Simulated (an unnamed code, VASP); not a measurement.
# TePtSe (1T-PtSeTe monolayer): VASP beside the unnamed code, part 2 of 2

One calculation is typed for both programs; each brings its own data sets. How far apart do they land? Of the first pair: The structure shown is the start of the unnamed-code relaxation below; VASP solves that cell, so the two are compared at the walk's first step.

VASP 6.6.1 and the unnamed code.

So far: The starting structure; the unnamed code: relaxation, PBE with D3(BJ); VASP: single point, PBE with D3(BJ), start cell, pair 1.

## 3. VASP: single point, PBE with D3(BJ), start cell, pair 1 (continued)

Level of this step: PBE with D3(BJ); plane waves and PAW (Te, Pt, Se) (VASP).

Numbers of over 12 decimals in the logs are rounded to 6 here.

Parts of OUTCAR (step 3):

```text
ion  position               nearest neighbor table
   1  0.667  0.333  0.467-   2 2.62   2 2.62   2 2.62   3 3.24   3 3.24   3 3.24
   2  0.000  0.000  0.505-   3 2.44   3 2.44   3 2.44   1 2.62   1 2.62   1 2.62
   3  0.333  0.667  0.533-   2 2.44   2 2.44   2 2.44   1 3.24   1 3.24   1 3.24

  LATTYP: Found a hexagonal cell.
 ALAT       =     3.8850000000
 C/A-ratio  =     9.1717696268

 Subroutine GETGRP returns: Found  6 space group operations
 (whereof  6 operations were pure point group operations)

The static configuration has the point symmetry C_3v.

 Found     19 irreducible k-points:

   k-points           NKPTS =     19   k-points in BZ     NKDIM =     19   number of bands    NBANDS=     17

   dimension x,y,z NGX =    28 NGY =   28 NGZ =  240
   dimension x,y,z NGXF=    56 NGYF=   56 NGZF=  480

   ENCUT  =  400.0 eV  29.40 Ry    5.42 a.u.   6.34  6.34 58.11*2*pi/ulx,y,z

   NELECT =      22.0000    total number of electrons

 k-points in reciprocal lattice and weights: Automatic mesh
   0.00000000  0.00000000  0.00000000       0.007
   0.08333333 -0.00000000  0.00000000       0.042
   0.16666667 -0.00000000  0.00000000       0.042
   0.25000000 -0.00000000  0.00000000       0.042
   0.33333333 -0.00000000  0.00000000       0.042
   0.41666667 -0.00000000  0.00000000       0.042
   0.50000000 -0.00000000  0.00000000       0.021
   0.08333333  0.08333333  0.00000000       0.042
   0.16666667  0.08333333  0.00000000       0.083
[...]
0.33333333  0.25000000  0.00000000       0.083
   0.33333333  0.33333333  0.00000000       0.014

 dipolmoment           0.000000      0.000000      0.063744 electrons x Angstroem

 average (electrostatic) potential at core
       1 -98.0291       2 -77.9890       3 -61.8702

 E-fermi :  -2.7700

 k-point     1 :       0.0000    0.0000    0.0000
  band No.  band energies     occupation
    ...
      7      -6.9547      2.00000
      8      -5.1016      2.00000
      9      -3.7738      2.00000
     10      -3.6084      2.00000
     11      -3.6084      2.00000
     12      -0.5564      0.00000
     13      -0.5564      0.00000
     14       0.2692      0.00000
     15       1.3107      0.00000
     16       1.4579      0.00000
    ...

 k-point     2 :       0.0833   -0.0000    0.0000
  band No.  band energies     occupation
    ...
      7      -7.0051      2.00000
      8      -5.2204      2.00000
      9      -4.0294      2.00000
     10      -3.6763      2.00000
     11      -3.4922      2.00000
     12      -1.0836      0.00000
     13      -0.6858      0.00000
     14       0.5378      0.00000
     15       1.4685      0.00000
     16       1.6391      0.00000
    ...

 k-point     3 :       0.1667   -0.0000    0.0000
  band No.  band energies     occupation
    ...
      7      -7.1239      2.00000
      8      -5.6653      2.00000
      9      -4.3244      2.00000
     10      -3.9364      2.00000
     11      -3.2750      1.99992
     12      -1.9801      0.00000
     13      -0.8785      0.00000
     14       0.9666      0.00000
     15       1.6681      0.00000
     16       1.8411      0.00000
    ...

 Edisp (eV)   -0.97252

  Total       4.41996     4.41996     4.46828     0.00000     0.00000    -0.00000
  in kB      15.20449    15.20449    15.37073     0.00000     0.00000    -0.00000
  external pressure =       15.26 kB  Pullay stress =        0.00 kB

  energy-cutoff  :      400.00
  volume of cell :      465.75
      direct lattice vectors                 reciprocal lattice vectors
     3.885000000  0.000000000  0.000000000     0.257400257  0.148610094  0.000000000
    -1.942500000  3.364509000  0.000000000     0.000000000  0.297220189  0.000000000
     0.000000000  0.000000000 35.632325000     0.000000000  0.000000000  0.028064405

 POSITION                                       TOTAL-FORCE (eV/Angst)
 -----------------------------------------------------------------------------------
      1.94250      1.12150     16.65000        -0.000000      0.000000     -1.075707
      0.00000      0.00000     18.01173         0.000000      0.000000     -2.041826
      0.00000      2.24301     18.98233         0.000000     -0.000000      3.117533
 -----------------------------------------------------------------------------------
    total drift:                               -0.000000     -0.000001     -0.000023

  FREE ENERGIE OF THE ION-ELECTRON SYSTEM (eV)
  ---------------------------------------------------
  free  energy   TOTEN  =       -14.2584717396 eV

  energy  without entropy=      -14.2581823502  energy(sigma->0) =      -14.25832704

 vacuum level on the upper side and lower side of the slab         2.214         1.331

 total charge
# of ion       s       p       d       tot
------------------------------------------
    1        1.393   1.932   0.068   3.393
    2        0.711   0.781   8.112   9.604
    3        1.473   2.293   0.083   3.849
--------------------------------------------------
tot          3.577   5.006   8.262  16.846

[... 3 further parts left out ...]
```

## 4. Differences

Known differences besides the potentials themselves: the unnamed code cuts the interaction across the vacuum, VASP repeats the sheet with a dipole correction (LDIPOL); the data sets hold 50 valence electrons in the unnamed code (on its PAW soft_1 files) and 22 in VASP; the cutoff is 420 eV in the unnamed code and 400 eV in VASP. Total energies have different zeros and are not compared.

Forces (eV/Å; atoms numbered as in POSCAR):

```
atom       unnamed x, y, z          VASP x, y, z
 Te1  0.000, 0.000, -1.096  0.000, 0.000, -1.076
 Pt2  0.000, 0.000, -2.022  0.000, 0.000, -2.042
 Se3   0.000, 0.000, 3.119   0.000, 0.000, 3.118
```

The forces differ by 9.4 meV/Å r.m.s., which is 0.7 % of the r.m.s. force of 1.293 eV/Å (both taken over all components). Where the cell holds vacuum, a pressure given here is an average over it and none of the material.

## 5. The unnamed code: relaxation, PBE with D3(BJ)

This run makes the geometry at which the two programs are then compared.

The structure compared here is the end of the unnamed-code relaxation.

This is the run of step 2 again, met here at its other cell.

## 6. VASP: single point, PBE with D3(BJ), relaxed cell, pair 2

The same cell, functional, mesh and smearing now go to VASP, with its own data sets.

Contents of INCAR:

```
SYSTEM = TePtSe
PREC = Accurate
ENCUT = 400
EDIFF = 1E-06
NELM = 120
ISMEAR = -1
SIGMA = 0.05
LREAL = .FALSE.
ALGO = Normal
GGA = PE
IVDW = 12
NBANDS = 17
LASPH = .TRUE.
LORBIT = 11
LWAVE = .FALSE.
LCHARG = .FALSE.
ISIF = 2
LDIPOL = .TRUE.
IDIPOL = 3
DIPOL = 0.5 0.5 0.502
LVHAR = .TRUE.
GGA_COMPAT = .FALSE.
EFERMI = MIDGAP
NELMDL = -8
```

Contents of POSCAR:

```
TePtSe
1.0
    3.8463311097      0.0000000000      0.0000000000
   -1.9231655549      3.3310204524      0.0000000000
    0.0000000000      0.0000000000     35.6323254803
Te Pt Se
1 1 1
Direct
    0.6666666667      0.3333333333      0.4629046552
    0.0000000000      1.0000000000      0.5029992456
    0.3333333334      0.6666666666      0.5395844997
```

Contents of KPOINTS:

```
Automatic mesh
0
Gamma
12 12 1
0 0 0
```

Potentials, in the order of the species: Te, Pt and Se (PBE family, release 64).

Run with:

```sh
> mpirun -np 1 vasp_std
```

What it wrote:

```text
[... set-up lines as in an earlier step ...]
 entering main loop
       N       E                     dE             d eps       ncg     rms          rms(c)
DAV:   1     0.163483247005E+03    0.16348E+03   -0.55332E+03   646   0.706E+02
DAV:   2     0.532437481507E+01   -0.15816E+03   -0.14965E+03  1168   0.135E+02
DAV:   3    -0.142005220606E+02   -0.19525E+02   -0.19384E+02   834   0.640E+01
DAV:   4    -0.145177878902E+02   -0.31727E+00   -0.31646E+00   848   0.995E+00
[...]
DAV:  23    -0.138043787653E+02   -0.49531E-05   -0.10007E-07   675   0.994E-04    0.378E-04
DAV:  24    -0.138043817677E+02   -0.30024E-05   -0.45705E-08   651   0.543E-04    0.286E-04
DAV:  25    -0.138043825258E+02   -0.75809E-06   -0.11588E-08   685   0.505E-04
   1 F= -.14768863E+02 E0= -.14768858E+02  d E =-.107308E-04
```

Parts of OUTCAR (step 6):

```text
 Edisp (eV)   -0.96448

  Total      -0.07757    -0.07757    -0.06023     0.00000     0.00000     0.00000
  in kB      -0.27223    -0.27223    -0.21139     0.00000     0.00000     0.00000
  external pressure =       -0.25 kB  Pullay stress =        0.00 kB

 POSITION                                       TOTAL-FORCE (eV/Angst)
 -----------------------------------------------------------------------------------
      1.92317      1.11034     16.49437        -0.000000      0.000000      0.022289
      0.00000      0.00000     17.92303         0.000000      0.000000     -0.018024
      0.00000      2.22068     19.22665         0.000000     -0.000000     -0.004264
 -----------------------------------------------------------------------------------
    total drift:                               -0.000000     -0.000000     -0.000251

  FREE ENERGIE OF THE ION-ELECTRON SYSTEM (eV)
  ---------------------------------------------------
  free  energy   TOTEN  =       -14.7688632633 eV

  energy  without entropy=      -14.7688525325  energy(sigma->0) =      -14.76885790

[... 1 part as in an earlier step ...]

[... 2 further parts left out ...]
[key lines of the parts left out:]
E-fermi :  -2.9200
```

## 7. Comparison

What differs besides the data sets and the points named for the pairs above, as far as they apply: the data sets hold 50 valence electrons in the unnamed code (on its PAW soft_1 files) and 22 in VASP. Total energies have different zeros and are not compared.

Compared:

```
              quantity  unnamed  VASP  difference
gap on the k mesh (eV)   0.965  0.961      +0.004
```

The largest component of a force difference here is 22 meV/Å. A gap on the mesh is an upper bound, since the band edges may lie between its points; neither run holds spin-orbit coupling, which can move the band edges of a compound of Pt. Where the cell holds vacuum, a pressure given here is an average over it and none of the material.

## 8. Outcome

| Property | Result |
| --- | --- |
| r.m.s. force difference (single point, PBE with D3(BJ), start cell, pair 1) | 0.73 % of the r.m.s. force |
| difference in gap on the k mesh (single point, PBE with D3(BJ), relaxed cell, pair 2) | 0.0038 eV |
| r.m.s. force difference (single point, PBE with D3(BJ), relaxed cell, pair 2) | 9.7 meV/Å |

**Reading.** The r.m.s. force difference is 9.7 meV/Å (single point, PBE with D3(BJ), relaxed cell, pair 2), within the 12 meV/Å picked in this series as the mark of a large difference. The data sets hold unlike numbers of valence electrons (50 in the unnamed code and 22 in VASP), so part of the differences may come from the potentials. How closely two codes agree says nothing of how well the functional describes the real material.

[Lines on the potential files, build, host, timing and source positions are cut from VASP's logs without a mark.]

[Logs are printed without paths, hosts, clocks, repeated set-up lines and the standing remarks that a program may print on its own settings, such as how far it seeks lower states.]

[Hosts, paths, dates, database ids (printed as entryN), source tags and the programs' standing remarks are cut or masked in the printed files.]

[VASP runs that did not converge can be left out without a line of their own.]
